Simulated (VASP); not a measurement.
All values below come from LDA (Ceperley-Alder, Perdew-Zunger), VASP's LDA PAW potentials (set 64) (plane waves; VASP).

VASP input:

File POSCAR:
```
ZrGe2
1
    1.8567570000    -7.3377500000     0.0000000000
    1.8567570000     7.3377500000     0.0000000000
    0.0000000000     0.0000000000     3.6853880000
Ge Zr
4 2
Direct
  0.2500000000   0.7500000000   0.2500000000
  0.7500000000   0.2500000000   0.7500000000
  0.5590000000   0.4410000000   0.2500000000
  0.4410000000   0.5590000000   0.7500000000
  0.8940000000   0.1060000000   0.2500000000
  0.1060000000   0.8940000000   0.7500000000
```

### KPOINTS
```
Automatic mesh
0
Gamma
4 4 4
0 0 0
```

INCAR:
```
# general
SYSTEM   =  ZrGe2
PREC     =  Accurate
ENCUT    =  300   # plane-wave cut-off (eV)
LREAL    =  F
LASPH    =  T   # aspherical one-centre terms

# electronic loop
EDIFF    =  1E-6   # SCF stop (eV)
NELM     =  100
ALGO     =  Normal   # blocked Davidson
LMAXMIX  =  4   # l cut-off of mixed one-centre charges

# smearing
ISMEAR   =  -1
SIGMA    =  0.1   # width (eV)

# ions
ISIF     =  2

# output
LWAVE    =  F
LCHARG   =  F
```

POTCAR, in this order: Ge_d Zr_sv (LDA.64 set). Program: vasp_std.

Output

File OSZICAR:
```
       N       E                     dE             d eps       ncg     rms          rms(c)
DAV:   1     0.773844656117E+03    0.77384E+03   -0.27579E+04  2608   0.311E+03
DAV:   2     0.954348125197E+02   -0.67841E+03   -0.65446E+03  2048   0.786E+02
DAV:   3    -0.333157871382E+02   -0.12875E+03   -0.12558E+03  2384   0.211E+02
DAV:   4    -0.445640421327E+02   -0.11248E+02   -0.11118E+02  2992   0.616E+01
DAV:   5    -0.449975141935E+02   -0.43347E+00   -0.43310E+00  2896   0.103E+01    0.233E+01
DAV:   6    -0.436439408140E+02    0.13536E+01   -0.37006E+00  3384   0.203E+01    0.936E+00
DAV:   7    -0.435328482215E+02    0.11109E+00   -0.86114E-01  2560   0.633E+00    0.290E+00
DAV:   8    -0.435170881141E+02    0.15760E-01   -0.92783E-02  2944   0.456E+00    0.747E-01
DAV:   9    -0.435158086780E+02    0.12794E-02   -0.20182E-02  2824   0.148E+00    0.168E-01
DAV:  10    -0.435157229352E+02    0.85743E-04   -0.28377E-03  2680   0.851E-01    0.620E-02
DAV:  11    -0.435157307801E+02   -0.78448E-05   -0.37478E-04  2872   0.336E-01    0.180E-02
DAV:  12    -0.435157322190E+02   -0.14389E-05   -0.10547E-04  2848   0.982E-02    0.814E-03
DAV:  13    -0.435157324513E+02   -0.23238E-06   -0.88043E-06  2680   0.270E-02
   1 F= -.43515732E+02 E0= -.43486542E+02  d E =-.583801E-01
```

**OUTCAR**
```
------------------------ aborting loop because EDIFF is reached ----------------------------------------
  FORCE on cell =-STRESS in cart. coord.  units (eV):
  Direction    XX          YY          ZZ          XY          YZ          ZX
  --------------------------------------------------------------------------------------
  Total        3.1383205      1.0637614      3.8618287      0.0000000     -0.0000000      0.0000000
  in kB       50.0698955     16.9716316     61.6130057      0.0000000     -0.0000000      0.0000000
  external PRESSURE =      42.8848443 kB  Pullay stress =       0.0000000 kB
  volume of cell :      100.42
      direct lattice vectors                 reciprocal lattice vectors
     1.856757000 -7.337750000  0.000000000     0.269286719 -0.068140779  0.000000000
     1.856757000  7.337750000  0.000000000     0.269286719  0.068140779  0.000000000
     0.000000000  0.000000000  3.685388000     0.000000000  0.000000000  0.271341851
  FREE ENERGIE OF THE ION-ELECTRON SYSTEM (eV)
  ---------------------------------------------------
  free  energy   TOTEN  =       -43.5157324513 eV

  energy  without entropy=      -43.4573523833  energy(sigma->0) =      -43.48654242
```
(Selected blocks of OUTCAR.)

OUTCAR:
```
 val. band max:        9.5865128961   @ k =   0.0000   0.0000   0.0000

 cond. band min:       9.6788370815   @ k =   0.5000   0.5000   0.5000


 Fermi energy:         9.6444458933

 k-point     1 :       0.0000    0.0000    0.0000
  band No.  band energies     occupation
      1     -38.8604      2.00000
      2     -38.8478      2.00000
      3     -17.2905      2.00000
      4     -17.1475      2.00000
      5     -17.1396      2.00000
      6     -17.1300      2.00000
      7     -17.0914      2.00000
      8     -17.0667      2.00000
      9     -15.2725      2.00000
     10     -15.2314      2.00000
     11     -15.2004      2.00000
     12     -15.1177      2.00000
     13     -15.1152      2.00000
     14     -15.1094      2.00000
     15     -15.1036      2.00000
     16     -15.0478      2.00000
     17     -15.0406      2.00000
     18     -15.0368      2.00000
     19     -15.0193      2.00000
     20     -15.0005      2.00000
     21     -14.9848      2.00000
     22     -14.9832      2.00000
     23     -14.9807      2.00000
     24     -14.9041      2.00000
     25     -14.8958      2.00000
     26     -14.8937      2.00000
     27     -14.8542      2.00000
     28     -14.8016      2.00000
     29      -3.3665      2.00000
     30      -1.5173      2.00000
     31       0.9486      2.00000
     32       5.4036      2.00000
     33       6.6638      2.00000
     34       6.7136      2.00000
     35       6.7258      2.00000
     36       6.9630      2.00000
     37       7.3600      2.00000
     38       7.5976      2.00000
     39       7.6502      2.00000
     40       9.5865      1.28183
     41      11.0986      0.00000
     42      11.1807      0.00000
     43      11.3926      0.00000
     44      11.6960      0.00000
     45      12.0174      0.00000
     46      12.0516      0.00000
     47      12.5658      0.00000
     48      12.7998      0.00000

 k-point     2 :       0.2500    0.0000    0.0000
  band No.  band energies     occupation
...
```

At this cut-off the stress carries a Pulay error, which pulls relaxed volumes low.

The structure comes from a measured ZrGe2 entry of the Crystallography Open Database, whose conditions weren't checked. The cell was not relaxed at this level, and its volume differs by -5.9 % from the start's. The k-mesh is coarse (spacing up to 0.44 per Å, 2π included), so the numbers may not be converged in it.
